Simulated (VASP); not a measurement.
Data:

```yaml
crystal:
  lattice:
    - [0.00000, 3.21133, 3.21133]
    - [3.21133, 0.00000, 3.21133]
    - [3.21133, 3.21133, 0.00000]
  atoms:
    - { symbol: Mg, position: [0.25000, 0.25000, 0.25000] }
    - { symbol: Mg, position: [0.75000, 0.75000, 0.75000] }
    - { symbol: Ge, position: [0.00000, 0.00000, 0.00000] }
```

Level of theory: r2SCAN meta-GGA, VASP's PBE PAW potentials (set 64) (plane waves; VASP). Run with 520 eV cut-off, 6×6×6 Γ-centred mesh, Gaussian smearing of 0.050 eV, potentials Mg Ge_d.

**Question.** Estimate the energy per atom (σ→0), pressure, band gap (on the k-mesh) with the smallest direct gap where there is one.

**Answer.** 
* **band gap (on the k-mesh)**: 0.45 eV
* **smallest direct gap (on the k-mesh)**: 1.50 eV
* **energy per atom (σ→0)**: -7.733 eV/atom
* **pressure**: -1.69 GPa

Total energies compare only between runs with the same potentials, cut-off and functional.

The compound is Mg2Ge in the antifluorite structure. This cell is one point of a volume scan, at 1.03 of the reference volume.
